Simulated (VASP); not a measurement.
# LiBe3 (Pm-3m) in VASP: single point with PBEsol

Aim: the single point of LiBe3 with PBEsol.

Program: VASP 6.6.1. These are calculated values, not measurements. Logs are shortened: lines on timing, memory, paths and dates and some standing lists are left out, and cuts for length are marked.

### Step 1. The cell of the first run

The structure is cubic, space group Pm-3m (No. 221). Conventional cell: a = 3.509 Å, b = 3.509 Å, c = 3.509 Å, α = 90.00°, β = 90.00°, γ = 90.00°. Within 3.3 Å of Li (site symmetry m-3m) lie 12 Be at 2.48 Å. Be (site symmetry 4/mmm) has 4 Li at 2.48 Å and 8 Be at 2.48 Å within 3.3 Å.

### Step 2. Single point, PBEsol

INCAR reads:

```
SYSTEM = LiBe3
ALGO = Fast
EDIFF = 1E-7
ENCUT = 520
GGA = PS
ISIF = 2
ISMEAR = 0
LASPH = .True.
LCHARG = .False.
LREAL = .False.
LWAVE = .False.
NBANDS = 12
NELM = 100
PREC = Accurate
SIGMA = 0.1
```

KPOINTS reads:

```
k-points
0
Gamma
  6 6 6
  0 0 0
```

POSCAR reads:

```
LiBe3
1.0
    3.5088212900      0.0000000000      0.0000000000
    0.0000000000      3.5088212900      0.0000000000
    0.0000000000      0.0000000000      3.5088212900
Li Be
1 3
Direct
    0.0000000000      0.0000000000      0.0000000000
    0.0000000000      0.5000000000      0.5000000000
    0.5000000000      0.0000000000      0.5000000000
    0.5000000000      0.5000000000      0.0000000000
```

Potentials or basis: VASP PAW PBE potentials, release 64 (Li_sv, Be).

Started as:

```sh
$ cat potpaw_PBE.64/Li_sv/POTCAR potpaw_PBE.64/Be/POTCAR > POTCAR
$ mpirun -np 1 vasp_std > vasp.out
```

OUTCAR:

```text
SYSTEM = LiBe3
   EDIFF = 1E-7
   ENCUT = 520
   GGA = PS
   ISIF = 2
   ISMEAR = 0
   LASPH = .True.
   LREAL = .False.
   NELM = 100
   PREC = Accurate

 ion  position               nearest neighbor table
   1  0.000  0.000  0.000-   2 2.48   3 2.48   4 2.48   2 2.48   3 2.48   2 2.48   4 2.48   2 2.48
                             3 2.48   4 2.48   3 2.48   4 2.48
   2  0.000  0.500  0.500-   1 2.48   1 2.48   1 2.48   1 2.48
   3  0.500  0.000  0.500-   1 2.48   1 2.48   1 2.48   1 2.48
   4  0.500  0.500  0.000-   1 2.48   1 2.48   1 2.48   1 2.48

  LATTYP: Found a simple cubic cell.
 ALAT       =     3.5088212900

  Lattice vectors:

 A1 = (   3.5088212900,   0.0000000000,   0.0000000000)
 A2 = (   0.0000000000,   3.5088212900,   0.0000000000)
 A3 = (   0.0000000000,   0.0000000000,   3.5088212900)

Analysis of symmetry for initial positions (statically):
=====================================================================
 Subroutine PRICEL returns:
 Original cell was already a primitive cell.

 Routine SETGRP: Setting up the symmetry group for a
 simple cubic supercell.

 Subroutine GETGRP returns: Found 48 space group operations
 (whereof 48 operations were pure point group operations)
 out of a pool of 48 trial point group operations.

The static configuration has the point symmetry O_h .

Analysis of symmetry for dynamics (positions and initial velocities):
=====================================================================
 Subroutine PRICEL returns:
 Original cell was already a primitive cell.

 Routine SETGRP: Setting up the symmetry group for a
 simple cubic supercell.

 Subroutine GETGRP returns: Found 48 space group operations
 (whereof 48 operations were pure point group operations)
 out of a pool of 48 trial point group operations.

The dynamic configuration has the point symmetry O_h .

 Subroutine INISYM returns: Found 48 space group operations
 (whereof 48 operations are pure point group operations),
 and found     1 'primitive' translations

----------------------------------------------------------------------------------------

                                     Primitive cell

  volume of cell :      43.2000

  direct lattice vectors                    reciprocal lattice vectors
     3.508821290  0.000000000  0.000000000     0.284995991  0.000000000  0.000000000
     0.000000000  3.508821290  0.000000000     0.000000000  0.284995991  0.000000000
     0.000000000  0.000000000  3.508821290     0.000000000  0.000000000  0.284995991

  length of vectors
     3.508821290  3.508821290  3.508821290     0.284995991  0.284995991  0.284995991

  position of ions in fractional coordinates (direct lattice)
     0.000000000  0.000000000  0.000000000
     0.000000000  0.500000000  0.500000000
     0.500000000  0.000000000  0.500000000
     0.500000000  0.500000000  0.000000000

  ion indices of the primitive-cell ions
   primitive index   ion index
                 1           1
                 2           2
                 3           3
                 4           4

----------------------------------------------------------------------------------------

 KPOINTS: k-points

Automatic generation of k-mesh.
 Grid dimensions read from file:
 generate k-points for:    6    6    6

 Generating k-lattice:

  Cartesian coordinates                     Fractional coordinates (reciprocal lattice)
     0.047499332  0.000000000  0.000000000     0.166666667  0.000000000  0.000000000
     0.000000000  0.047499332  0.000000000     0.000000000  0.166666667  0.000000000
     0.000000000  0.000000000  0.047499332     0.000000000  0.000000000  0.166666667

  Length of vectors
     0.047499332  0.047499332  0.047499332

  Shift w.r.t. Gamma in fractional coordinates (k-lattice)
     0.000000000  0.000000000  0.000000000

 Subroutine IBZKPT returns following result:
 ===========================================

 Found     20 irreducible k-points:

 Following reciprocal coordinates:
            Coordinates               Weight
  0.000000  0.000000  0.000000      1.000000
  0.166667  0.000000  0.000000      6.000000
  0.333333  0.000000  0.000000      6.000000
  0.500000  0.000000  0.000000      3.000000
  0.166667  0.166667  0.000000     12.000000
  0.333333  0.166667  0.000000     24.000000
[... 12 lines left out ...]
  0.500000  0.500000  0.333333      6.000000
  0.500000  0.500000  0.500000      1.000000
   k-points           NKPTS =     20   k-points in BZ     NKDIM =     20   number of bands    NBANDS=     12
   number of dos      NEDOS =    301   number of ions     NIONS =      4
   total plane-waves  NPLWV =  21952
   dimension x,y,z NGX =    28 NGY =   28 NGZ =   28
   dimension x,y,z NGXF=    56 NGYF=   56 NGZF=   56
   ions per type =               1   3
   NGX,Y,Z   is equivalent  to a cutoff of  13.27, 13.27, 13.27 a.u.
   NGXF,Y,Z  is equivalent  to a cutoff of  26.53, 26.53, 26.53 a.u.
 SYSTEM =  LiBe3
   PREC   = accura    normal or accurate (medium, high low for compatibility)
   ISTART =      0    job   : 0-new  1-cont  2-samecut
   ICHARG =      2    charge: 1-file 2-atom 10-const
   ISPIN  =      1    spin polarized calculation?
   LNONCOLLINEAR =      F non collinear calculations
   LSORBIT =      F    spin-orbit coupling
   LASPH  =      T    aspherical Exc in radial PAW
   ENCUT  =  520.0 eV  38.22 Ry    6.18 a.u.   6.52  6.52  6.52*2*pi/ulx,y,z
   NELM   =    100;   NELMIN=  2; NELMDL= -5     # of ELM steps
   EDIFF  = 0.1E-06   stopping-criterion for ELM
   LREAL  =      F    real-space projection
   EDIFFG = 0.1E-05   stopping-criterion for IOM
   NSW    =      0    number of steps for IOM
   IBRION =     -1    ionic relax: 0-MD 1-quasi-New 2-CG
   NFREE  =      0    steps in history (QN), initial steepest desc. (CG)
   ISIF   =      2    stress and relaxation
   ISYM   =      2    0-nonsym 1-usesym 2-fastsym
   POTIM  = 0.5000    time-step for ionic-motion
   TEBEG  =    0.0;   TEEND  =   0.0 temperature during run
   PSTRESS=    0.0 pullay stress
   NELECT =       9.0000    total number of electrons
   NUPDOWN=      -1.0000    fix difference up-down
   EMIN   =  10.00;   EMAX   =-10.00  energy-range for DOS
   EFERMI =   0.00;   METHOD = LEGACY
   ISMEAR =     0;   SIGMA  =   0.10  broadening in eV -4-tet -1-fermi 0-gaus
   EFERMI_NEDOS =   21; number of points for ismear=-14 and -15
   IALGO  =     68    algorithm
   IMIX   =      4    mixing-type and parameters
     AMIX     =   0.40;   BMIX     =  1.00
     AMIX_MAG =   1.60;   BMIX_MAG =  1.00
  volume/ion in A,a.u.               =      10.80        72.88
  Fermi-wavevector in a.u.,A,eV,Ry     =   0.970497  1.833974 12.814857  0.941865
  Thomas-Fermi vector in A             =   2.100637
   LORBIT       =      0    0 simple, 1 ext, 2 COOP (PROOUT), +10 PAW based schemes
   GGA     = PS    functional components
   LHFCALC =     F    Hartree Fock is set to
   AEXX    =    0.0000 exact exchange contribution
   IVDW    =     0    specifies the selected vdW correction
   LEPSILON=     F    determine dielectric tensor
   LRPA    =     F    only Hartree local field effects (RPA)
 non-spin polarized calculation
 RMM-DIIS sequential band-by-band and
 Gauss-broadening in eV      SIGMA  =   0.10
  energy-cutoff  :      520.00
  volume of cell :       43.20
 maximum number of plane-waves:      1189
 NGX is ok and might be reduce to    28
   NGX = 13   NGY = 13   NGZ = 13

 number of electron       9.0000010 magnetization

 Free energy of the ion-electron system (eV)
  ---------------------------------------------------
  ext. energy  EPLUGINS =         0.00000000
  ---------------------------------------------------
  free energy    TOTEN  =       -12.72470780 eV

  energy without entropy =      -12.72041533  energy(sigma->0) =      -12.72256156

 E-fermi :   3.6152     XC(G=0):  -9.4411

 val. band max:        3.6000484939   @ k =   0.1667   0.0000   0.0000
 cond. band min:       3.8766846818   @ k =   0.5000   0.1667   0.0000
 fundamental gap:      0.2766361879
 Fermi energy:         3.6152428587

 k-point     1 :       0.0000    0.0000    0.0000
  band No.  band energies     occupation
      1     -40.4005      2.00000
      2      -4.3998      2.00000
      3       3.2833      2.00000
      4       3.2833      2.00000
      5       3.2833      2.00000
      6       7.6770      0.00000
      7       7.6770      0.00000
      8      10.0269      0.00000
      9      12.2222      0.00000
     10      12.2222      0.00000
     11      12.2222      0.00000
     12      14.0778      0.00000

 k-point     2 :       0.1667    0.0000    0.0000
  band No.  band energies     occupation
      1     -40.4000      2.00000
      2      -4.1571      2.00000
      3       1.8755      2.00000
      4       3.6000      1.17014
      5       3.6000      1.17014
      6       7.6867      0.00000
      7       8.5196      0.00000
      8      10.9726      0.00000
      9      10.9814      0.00000
     10      10.9814      0.00000
     11      12.0122      0.00000
     12      13.6717      0.00000

 k-point     3 :       0.3333    0.0000    0.0000
  band No.  band energies     occupation
      1     -40.3990      2.00000
      2      -3.4458      2.00000
      3      -0.1912      2.00000
      4       4.5270      0.00000
      5       4.5270      0.00000
      6       7.7072      0.00000
      7       8.5253      0.00000
      8       8.5253      0.00000
      9       8.5284      0.00000
     10      11.6349      0.00000
     11      13.8943      0.00000
     12      14.2435      0.00000
[... 226 lines left out ...]
 k-point    19 :       0.5000    0.5000    0.3333
  band No.  band energies     occupation
      1     -40.3950      2.00000
      2       0.1274      2.00000
      3       0.9807      2.00000
      4       0.9807      2.00000
      5       1.4588      2.00000
      6       4.9476      0.00000
      7       5.0907      0.00000
      8       5.0907      0.00000
      9       9.6499      0.00000
     10      16.2547      0.00000
     11      16.5433      0.00000
     12      16.5477      0.00000

 k-point    20 :       0.5000    0.5000    0.5000
  band No.  band energies     occupation
      1     -40.3943      2.00000
      2       0.4997      2.00000
      3       1.4942      2.00000
      4       1.4942      2.00000
      5       1.4942      2.00000
      6       4.0836      0.00000
      7       4.0836      0.00000
      8       4.0836      0.00000
      9       9.2305      0.00000
     10      17.3728      0.00000
     11      17.4359      0.00000
     12      17.4965      0.00000

------------------------ aborting loop because EDIFF is reached ----------------------------------------

  FORCE on cell =-STRESS in cart. coord.  units (eV):
  Direction    XX          YY          ZZ          XY          YZ          ZX
  --------------------------------------------------------------------------------------
  -------------------------------------------------------------------------------------
  Total       -3.0159270     -3.0159270     -3.0159270      0.0000000     -0.0000000      0.0000000
  in kB     -111.8530054   -111.8530054   -111.8530054      0.0000000     -0.0000000      0.0000000
  external PRESSURE =    -111.8530054 kB  Pullay stress =       0.0000000 kB

 VOLUME and BASIS-vectors are now :
 -----------------------------------------------------------------------------
  energy-cutoff  :      520.00
  volume of cell :       43.20
      direct lattice vectors                 reciprocal lattice vectors
     3.508821290  0.000000000  0.000000000     0.284995991  0.000000000  0.000000000
     0.000000000  3.508821290  0.000000000     0.000000000  0.284995991  0.000000000
     0.000000000  0.000000000  3.508821290     0.000000000  0.000000000  0.284995991

 POSITION                                       TOTAL-FORCE (eV/Angst)
 -----------------------------------------------------------------------------------
      0.00000      0.00000      0.00000         0.000000      0.000000      0.000000
      0.00000      1.75441      1.75441         0.000000      0.000000      0.000000
      1.75441      0.00000      1.75441         0.000000      0.000000      0.000000
      1.75441      1.75441      0.00000         0.000000      0.000000      0.000000
 -----------------------------------------------------------------------------------
    total drift:                               -0.000000     -0.000000     -0.000000

  FREE ENERGIE OF THE ION-ELECTRON SYSTEM (eV)
  ---------------------------------------------------
  free  energy   TOTEN  =       -12.7247077953 eV

  energy  without entropy=      -12.7204153337  energy(sigma->0) =      -12.72256156
```

Wall time 28 s (1 thread of Intel Xeon Platinum 8259CL at 2.50GHz (Skylake/Cascade Lake), shared host); peak memory 0.14 GiB.

Results:

* Free energy: -12.7247 eV
* Band gap on the k mesh: zero (an odd number of electrons rules out a gap without spin polarisation)

Levels at points of the mesh, in eV from the Fermi level:
```tsv
k point	band 2	band 3	band 4	band 5	band 6	band 7	band 8	band 9
(0.00, 0.00, 0.00)	-8.02	-0.33	-0.33	-0.33	4.06	4.06	6.41	8.61
(0.50, 0.00, 0.00)	-6.26	-5.10	1.99	1.99	3.26	3.26	4.10	4.80
(0.50, 0.50, 0.00)	-4.21	-3.49	-3.49	-2.26	4.72	4.99	4.99	7.98
(0.50, 0.50, 0.50)	-3.12	-2.12	-2.12	-2.12	0.47	0.47	0.47	5.62
```

Caveat: the cutoff is under 1.25 times the usual one of these potentials, so pressure, stress and relaxed cells hold a basis-set (Pulay) error; the PAW data sets were made with another functional, which shifts forces and pressure a little.
